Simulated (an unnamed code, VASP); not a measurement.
# Cross-check of Al between VASP and the unnamed code, part 2 of 2

Wanted: the spread between two codes on one cell, functional and k mesh. The cell is taken from a series of runs on this material, whose earlier steps may have relaxed, scaled, displaced or heated it; both programs get it as it stands.

VASP 6.6.1 and the unnamed code.

So far: Starting point; the unnamed code: zone-centre phonons, PBEsol.

## 3. VASP: zone-centre phonons, PBEsol

Level of this step: PBEsol; plane waves and PAW (Al) (VASP).

The same cell, functional, mesh and smearing now go to VASP, with its own data sets.

Lines of VASP's logs that name or quote its potential files are left out.

File INCAR:

```
SYSTEM = Al
PREC = Accurate
ENCUT = 500
EDIFF = 1E-08
NELM = 120
ISMEAR = 1
SIGMA = 0.2
LREAL = .FALSE.
ALGO = Normal
GGA = PS
NBANDS = 10
LORBIT = 11
LWAVE = .FALSE.
LCHARG = .FALSE.
ISIF = 2
IBRION = 8
LASPH = .TRUE.
GGA_COMPAT = .FALSE.
NELMDL = -8
```

File POSCAR:

```
Al
1.0
    2.7891264669      0.0000028185      0.0000000000
   -1.3945656743      2.4154529654      0.0000000000
    0.0000000000      0.0000000000     33.1300117784
Al
3
Direct
    0.0000000000      0.0000000000      0.1961210020
    0.3333333333      0.6666666667      0.2666010220
    0.6666666667      0.3333333333      0.3370810420
```

File KPOINTS:

```
Automatic mesh
0
Gamma
18 18 1
0 0 0
```

PAW data sets: Al (PBE family, release 64).

On the command line:

```
$ export OMP_NUM_THREADS=3
$ mpirun -np 1 vasp_std
```

Numbers of over 12 decimals in the logs are rounded to 6 here.

The program printed:

```text
[banner, memory and clock lines left out]
running    1 mpi-ranks, on    1 nodes
 distrk:  each k-point on    1 cores,    1 groups
 distr:  one band on    1 cores,    1 groups
 Offloading initialized ...    1 GPUs detected
 POSCAR found type information on POSCAR Al
 POSCAR found :  1 types and       3 ions
|                                                                             |
|               ----> ADVICE to this user running VASP <----                  |
|                                                                             |
|     You enforced a specific xc type in the INCAR file but a different       |
|     [... a line on the potential file left out ...]
|     I HOPE YOU KNOW WHAT YOU ARE DOING!                                     |
|                                                                             |

 LDA part: xc-table for (Slater+PW92), standard interpolation
 POSCAR, INCAR and KPOINTS ok, starting setup
 FFT: planning ... GRIDC
 FFT: planning ... GRID_SOFT
 FFT: planning ... GRID
 WAVECAR not read
 entering main loop
       N       E                     dE             d eps       ncg     rms          rms(c)
DAV:   1     0.283106503156E+02    0.28311E+02   -0.28303E+03   740   0.552E+02
DAV:   2    -0.111197565046E+02   -0.39430E+02   -0.32719E+02  1176   0.906E+01
DAV:   3    -0.120828644864E+02   -0.96311E+00   -0.94558E+00   934   0.164E+01
DAV:   4    -0.121119443390E+02   -0.29080E-01   -0.29063E-01  1176   0.361E+00
DAV:   5    -0.121124216270E+02   -0.47729E-03   -0.47728E-03  1076   0.463E-01
DAV:   6    -0.121124631985E+02   -0.41572E-04   -0.41571E-04  1184   0.117E-01
DAV:   7    -0.121124657226E+02   -0.25241E-05   -0.25236E-05  1100   0.230E-02
DAV:   8    -0.121124660612E+02   -0.33856E-06   -0.33861E-06  1242   0.671E-03    0.286E+00
DAV:   9    -0.115890681859E+02    0.52340E+00   -0.20999E+00   796   0.476E+00    0.156E+00
DAV:  10    -0.115023289667E+02    0.86739E-01   -0.15240E-01   888   0.170E+00    0.633E-01
DAV:  11    -0.114782694641E+02    0.24060E-01   -0.34653E-02   894   0.770E-01    0.234E-01
DAV:  12    -0.114749188801E+02    0.33506E-02   -0.39375E-03   964   0.330E-01    0.118E-01
DAV:  13    -0.114738347499E+02    0.10841E-02   -0.18228E-03   876   0.181E-01    0.459E-02
DAV:  14    -0.114744741006E+02   -0.63935E-03   -0.11766E-03   854   0.119E-01    0.315E-02
[...]
DAV:  21    -0.114767245626E+02   -0.13117E-04   -0.15583E-06   790   0.301E-03    0.438E-04
DAV:  22    -0.114767259582E+02   -0.13956E-05   -0.21231E-08   912   0.717E-04    0.492E-04
DAV:  23    -0.114767297924E+02   -0.38341E-05   -0.13247E-07   838   0.812E-04    0.378E-04
DAV:  24    -0.114767301980E+02   -0.40565E-06   -0.34538E-09   786   0.204E-04    0.180E-04
DAV:  25    -0.114767309795E+02   -0.78147E-06   -0.87040E-09   792   0.241E-04    0.825E-05
DAV:  26    -0.114767310241E+02   -0.44614E-07   -0.60843E-10   808   0.862E-05    0.593E-05
DAV:  27    -0.114767310769E+02   -0.52761E-07   -0.51902E-10   724   0.627E-05    0.126E-05
DAV:  28    -0.114767310788E+02   -0.18999E-08   -0.12687E-11   656   0.201E-05
   1 F= -.11476731E+02 E0= -.11477703E+02  d E =0.291635E-02
 Linear response reoptimize wavefunctions to high precision
DAV:   1    -0.114767310806E+02   -0.18886E-08   -0.18921E-11   706   0.143E-05
DAV:   2    -0.114767310806E+02    0.00000E+00   -0.64717E-13   722   0.483E-06
 Linear response DOF=            4
 Linear response progress:
  Degree of freedom:   1/  4
       N       E                     dE             d eps       ncg     rms          rms(c)
RMM:   1    -0.291134924252E-02   -0.29113E-02   -0.21951E-03  5924   0.300E-01
RMM:   2    -0.284161435755E-02    0.69735E-04   -0.71254E-05  5159   0.598E-02    0.381E-02
RMM:   3    -0.277772710506E-02    0.63887E-04   -0.76924E-06  5318   0.185E-02    0.229E-02
RMM:   4    -0.274261885184E-02    0.35108E-04   -0.87377E-06  5587   0.168E-02    0.102E-03
RMM:   5    -0.274259040804E-02    0.28444E-07   -0.33045E-07  6034   0.384E-03    0.673E-04
RMM:   6    -0.274243990922E-02    0.15050E-06   -0.17880E-08  6028   0.827E-04    0.485E-04
RMM:   7    -0.274218761339E-02    0.25230E-06   -0.10374E-08  5835   0.549E-04    0.102E-04
RMM:   8    -0.274210968199E-02    0.77931E-07    0.20941E-10  6266   0.144E-04    0.545E-05
RMM:   9    -0.274203819494E-02    0.71487E-07    0.13555E-09  5832   0.713E-05    0.480E-06
RMM:  10    -0.274203485090E-02    0.33440E-08    0.19341E-09  6710   0.176E-05    0.387E-06
 first order change of Fermi-energy   0.15101E-03
 force on displaced ion       1 direction 1 :  -0.560   0.000  -0.000
 Linear response progress:
  Degree of freedom:   2/  4
       N       E                     dE             d eps       ncg     rms          rms(c)
RMM:   1    -0.223031259989E-01   -0.22303E-01    0.31582E-02  1795   0.724E-01
RMM:   2    -0.211546724993E-01    0.11485E-02   -0.97752E-04  1185   0.201E-01    0.507E-02
RMM:   3    -0.211055179790E-01    0.49155E-04   -0.42400E-04  1350   0.847E-02    0.210E-02
RMM:   4    -0.211156205735E-01   -0.10103E-04   -0.38647E-05  1345   0.294E-02    0.112E-02
RMM:   5    -0.211248431171E-01   -0.92225E-05   -0.40459E-06  1365   0.113E-02    0.489E-03
RMM:   6    -0.211235878299E-01    0.12553E-05   -0.59405E-07  1444   0.404E-03    0.344E-03
RMM:   7    -0.211216289664E-01    0.19589E-05   -0.33104E-07  1405   0.228E-03    0.962E-04
RMM:   8    -0.211217647795E-01   -0.13581E-06   -0.67381E-08  1388   0.115E-03    0.327E-04
RMM:   9    -0.211230185458E-01   -0.12538E-05   -0.13779E-08  1413   0.520E-04    0.162E-04
RMM:  10    -0.211239210318E-01   -0.90249E-06   -0.10640E-08  1424   0.335E-04    0.109E-04
RMM:  11    -0.211246010104E-01   -0.67998E-06   -0.34755E-08  1423   0.440E-04    0.812E-05
RMM:  12    -0.211248761607E-01   -0.27515E-06   -0.10596E-08  1452   0.260E-04    0.452E-05
RMM:  13    -0.211250053948E-01   -0.12923E-06   -0.16348E-09  1473   0.873E-05    0.248E-05
RMM:  14    -0.211250241524E-01   -0.18758E-07   -0.11863E-08  1462   0.154E-04    0.147E-05
RMM:  15    -0.211250232703E-01    0.88207E-09    0.29305E-09  1450   0.423E-05    0.683E-06
 first order change of Fermi-energy  -0.38118E-01
 force on displaced ion       1 direction 3 :   0.000   0.000  -2.957
 Linear response progress:
  Degree of freedom:   3/  4
       N       E                     dE             d eps       ncg     rms          rms(c)
RMM:   1    -0.312396090805E-02   -0.31240E-02   -0.24167E-03  3316   0.304E-01
RMM:   2    -0.301919897191E-02    0.10476E-03   -0.39042E-05  2893   0.433E-02    0.305E-02
RMM:   3    -0.299174468013E-02    0.27454E-04   -0.27930E-06  2956   0.114E-02    0.188E-02
RMM:   4    -0.298185896458E-02    0.98857E-05   -0.31108E-06  3123   0.115E-02    0.783E-04
RMM:   5    -0.298286313164E-02   -0.10042E-05   -0.11786E-07  3290   0.229E-03    0.450E-04
RMM:   6    -0.298399139201E-02   -0.11283E-05   -0.74531E-09  3224   0.540E-04    0.602E-05
RMM:   7    -0.298409755471E-02   -0.10616E-06   -0.92910E-10  3430   0.153E-04    0.365E-05
RMM:   8    -0.298408471939E-02    0.12835E-07   -0.33305E-10  3295   0.523E-05    0.622E-06
RMM:   9    -0.298408435492E-02    0.36447E-09   -0.56284E-10  3616   0.172E-05    0.523E-06
 first order change of Fermi-energy  -0.80931E-03
 force on displaced ion       2 direction 1 :  -1.006  -0.000   0.000
 Linear response progress:
  Degree of freedom:   4/  4
       N       E                     dE             d eps       ncg     rms          rms(c)
RMM:   1    -0.226150266822E-01   -0.22615E-01    0.12605E-01  1575   0.875E-01
RMM:   2    -0.219516827535E-01    0.66334E-03   -0.13123E-03  1183   0.221E-01    0.598E-02
RMM:   3    -0.221013823027E-01   -0.14970E-03   -0.76407E-04  1434   0.107E-01    0.516E-02
RMM:   4    -0.216911316730E-01    0.41025E-03   -0.57874E-05  1414   0.339E-02    0.193E-02
RMM:   5    -0.217141356404E-01   -0.23004E-04   -0.27615E-05  1315   0.196E-02    0.829E-03
RMM:   6    -0.217210620857E-01   -0.69264E-05   -0.15473E-06  1324   0.724E-03    0.114E-03
RMM:   7    -0.217215848553E-01   -0.52277E-06   -0.11261E-07  1382   0.206E-03    0.546E-04
RMM:   8    -0.217210320720E-01    0.55278E-06   -0.23487E-08  1389   0.674E-04    0.218E-04
RMM:   9    -0.217211065985E-01   -0.74527E-07   -0.18631E-08  1405   0.421E-04    0.105E-04
RMM:  10    -0.217212217074E-01   -0.11511E-06   -0.12841E-08  1394   0.262E-04    0.643E-05
RMM:  11    -0.217212321874E-01   -0.10480E-07   -0.50346E-08  1392   0.423E-04    0.621E-05
RMM:  12    -0.217211716018E-01    0.60586E-07   -0.25484E-08  1447   0.127E-04    0.138E-05
RMM:  13    -0.217212062782E-01   -0.34676E-07    0.33760E-09  1437   0.504E-05    0.145E-05
RMM:  14    -0.217212007248E-01    0.55534E-08   -0.13734E-08  1419   0.457E-05    0.850E-06
 first order change of Fermi-energy   0.12351E-02
 force on displaced ion       2 direction 3 :   0.000  -0.000  -6.340
 Linear response finished
```

Parts of OUTCAR (step 3):

```text
ion  position               nearest neighbor table
   1  0.000  0.000  0.196-   2 2.84   2 2.84   2 2.84
   2  0.333  0.667  0.267-   3 2.84   1 2.84   3 2.84   1 2.84   1 2.84   3 2.84
   3  0.667  0.333  0.337-   2 2.84   2 2.84   2 2.84

  LATTYP: Found a hexagonal cell.
 ALAT       =     2.7891264669
 C/A-ratio  =    11.8782752132

 Subroutine GETGRP returns: Found 12 space group operations
 (whereof  6 operations were pure point group operations)

The static configuration has the point symmetry C_3v.
 The point group associated with its full space group is D_3d.

 Found     37 irreducible k-points:

   k-points           NKPTS =     37   k-points in BZ     NKDIM =     37   number of bands    NBANDS=     10

   dimension x,y,z NGX =    20 NGY =   20 NGZ =  250
   dimension x,y,z NGXF=    40 NGYF=   40 NGZF=  500

   ENCUT  =  500.0 eV  36.75 Ry    6.06 a.u.   5.09  5.09 60.40*2*pi/ulx,y,z

   NELECT =       9.0000    total number of electrons

 k-points in reciprocal lattice and weights: Automatic mesh
   0.00000000  0.00000000  0.00000000       0.003
   0.05555556  0.00000000  0.00000000       0.019
   0.11111111  0.00000000  0.00000000       0.019
   0.16666667  0.00000000  0.00000000       0.019
   0.22222222  0.00000000  0.00000000       0.019
   0.27777778  0.00000000  0.00000000       0.019
   0.33333333  0.00000000  0.00000000       0.019
   0.38888889  0.00000000  0.00000000       0.019
   0.44444444  0.00000000  0.00000000       0.019
[...]
0.33333333  0.27777778  0.00000000       0.037
   0.33333333  0.33333333  0.00000000       0.006

 average (electrostatic) potential at core
       1 -81.4862       2 -81.4187       3 -81.4862

  Total        0.0298300      0.0298300      0.0164155      0.0000000      0.0000000      0.0000000
  in kB        0.2141285      0.2141285      0.1178358      0.0000000      0.0000000      0.0000000
  external PRESSURE =       0.1820310 kB  Pullay stress =       0.0000000 kB

  energy-cutoff  :      500.00
  volume of cell :      223.20
      direct lattice vectors                 reciprocal lattice vectors
     2.789126467  0.000002819  0.000000000     0.358534985  0.207000753 -0.000000000
    -1.394565674  2.415452965  0.000000000    -0.000000418  0.414000782  0.000000000
     0.000000000  0.000000000 33.130011778     0.000000000 -0.000000000  0.030184112

 POSITION                                       TOTAL-FORCE (eV/Angst)
 -----------------------------------------------------------------------------------
      0.00000      0.00000      6.49749         0.000000     -0.000000     -0.003872
     -0.00000      1.61030      8.83249         0.000000      0.000000      0.000000
      1.39456      0.80515     11.16750        -0.000000      0.000000      0.003872
 -----------------------------------------------------------------------------------
    total drift:                               -0.000000      0.000000     -0.000007

 Eigenvectors and eigenvalues of the dynamical matrix
 ----------------------------------------------------

   1 f  =    9.281730 THz    58.318829 2PiTHz  309.605182 cm-1    38.386133 meV
             X         Y         Z           dx          dy          dz
      0.000000  0.000000  6.497491     0.000000   -0.000000    0.408290
     -0.000002  1.610303  8.832495     0.000000   -0.000000   -0.816455
      1.394562  0.805153 11.167499    -0.000000    0.000000    0.408290

   2 f  =    4.984894 THz    31.321016 2PiTHz  166.278182 cm-1    20.615858 meV
             X         Y         Z           dx          dy          dz
      0.000000  0.000000  6.497491    -0.000000   -0.000000   -0.707107
     -0.000002  1.610303  8.832495    -0.000000    0.000000    0.000000
      1.394562  0.805153 11.167499     0.000000   -0.000000    0.707107

   3 f  =    3.695109 THz    23.217052 2PiTHz  123.255553 cm-1    15.281734 meV
             X         Y         Z           dx          dy          dz
      0.000000  0.000000  6.497491     0.384685    0.135563   -0.000000
     -0.000002  1.610303  8.832495    -0.770433   -0.271500   -0.000000
      1.394562  0.805153 11.167499     0.384685    0.135563   -0.000000

   4 f  =    3.695109 THz    23.217052 2PiTHz  123.255553 cm-1    15.281734 meV
             X         Y         Z           dx          dy          dz
      0.000000  0.000000  6.497491     0.135563   -0.384685    0.000000
     -0.000002  1.610303  8.832495    -0.271500    0.770433    0.000000
      1.394562  0.805153 11.167499     0.135563   -0.384685    0.000000

   5 f  =    2.366827 THz    14.871215 2PiTHz   78.948864 cm-1     9.788407 meV
             X         Y         Z           dx          dy          dz
      0.000000  0.000000  6.497491     0.666907    0.235022    0.000000
     -0.000002  1.610303  8.832495     0.000000    0.000000    0.000000
      1.394562  0.805153 11.167499    -0.666907   -0.235022    0.000000

   6 f  =    2.366827 THz    14.871215 2PiTHz   78.948864 cm-1     9.788407 meV
             X         Y         Z           dx          dy          dz
      0.000000  0.000000  6.497491     0.235022   -0.666907   -0.000000
     -0.000002  1.610303  8.832495     0.000000   -0.000000   -0.000000
      1.394562  0.805153 11.167499    -0.235022    0.666907   -0.000000

   7 f/i=    0.000663 THz     0.004169 2PiTHz    0.022131 cm-1     0.002744 meV
             X         Y         Z           dx          dy          dz
      0.000000  0.000000  6.497491     0.000000    0.000000   -0.577321
     -0.000002  1.610303  8.832495     0.000000    0.000000   -0.577409
      1.394562  0.805153 11.167499     0.000000    0.000000   -0.577321

   8 f/i=    0.002402 THz     0.015093 2PiTHz    0.080127 cm-1     0.009935 meV
             X         Y         Z           dx          dy          dz
      0.000000  0.000000  6.497491    -0.576212   -0.040243   -0.000000
     -0.000002  1.610303  8.832495    -0.575418   -0.040187   -0.000000
      1.394562  0.805153 11.167499    -0.576212   -0.040243   -0.000000

   9 f/i=    0.002402 THz     0.015093 2PiTHz    0.080127 cm-1     0.009935 meV
             X         Y         Z           dx          dy          dz
      0.000000  0.000000  6.497491     0.040243   -0.576212   -0.000000
     -0.000002  1.610303  8.832495     0.040187   -0.575418   -0.000000
      1.394562  0.805153 11.167499     0.040243   -0.576212   -0.000000

 ELASTIC MODULI CONTR FROM IONIC RELAXATION (kBar)
 Direction    XX          YY          ZZ          XY          YZ          ZX
 --------------------------------------------------------------------------------
 XX         -33.0931    -28.2389    -81.0588     -0.0000      6.5015     -0.0000
 YY         -28.2389    -33.0931    -81.0588     -0.0000     -6.5015      0.0000
 ZZ         -81.0588    -81.0588   -214.2612     -0.0000     -0.0000      0.0000
 XY          -0.0000     -0.0000     -0.0000     -2.4271      0.0000     11.8712
 YZ           6.5015     -6.5015     -0.0000      0.0000    -17.4154     -0.0000
 ZX          -0.0000      0.0000      0.0000     11.8712     -0.0000    -58.0633
 --------------------------------------------------------------------------------
```

This run has no spin polarisation. Its electron count is odd, so without a moment it is a metal by construction. Energies printed during the response cycles are not total energies of the cell.

## 4. Comparison

Known differences besides the potentials themselves: the unnamed code cuts the interaction across the vacuum, VASP repeats the sheet without a dipole correction; VASP's run holds the zone centre alone; the cutoff is 420 eV in the unnamed code and 500 eV in VASP; the unnamed code makes its cores anew for this functional, VASP keeps those of its PBE data sets. Total energies have different zeros and are not compared.

The two programs side by side:

```csv
quantity,unnamed code,VASP,difference
optical mode 1 to 2 (cm⁻¹),78.7,78.9,-0.35 %
optical mode 3 to 4 (cm⁻¹),123.0,123.3,-0.25 %
optical mode 5 (cm⁻¹),166.1,166.3,-0.12 %
optical mode 6 (cm⁻¹),308.9,309.6,-0.23 %
```

Modes are paired by rising frequency, not by their patterns, so a pair may set unlike modes beside each other; they are those without the splitting of longitudinal modes. Where the cell holds vacuum, a pressure given here is an average over it and none of the material.

## 5. Results

```yaml
r_m_s_difference_of_the_optical_zone_centre_modes_each_program_s_sorted_by_frequency_zone_centre_phonons_pbesol: 0.38 cm⁻¹
```

What this shows: The r.m.s. difference of the optical zone-centre modes, each program's sorted by frequency is 0.38 cm⁻¹ (zone-centre phonons, PBEsol). How closely two codes agree says nothing of how well the functional describes the real material.

[Lines on the potential files, build, host, timing and source positions are cut from VASP's logs without a mark.]

[Logs are printed without paths, hosts, clocks, repeated set-up lines and the standing remarks that a program may print on its own settings, such as how far it seeks lower states.]

[Hosts, paths, dates, database ids (printed as entryN), source tags and the programs' standing remarks are cut or masked in the printed files.]

[VASP runs that did not converge can be left out without a line of their own.]
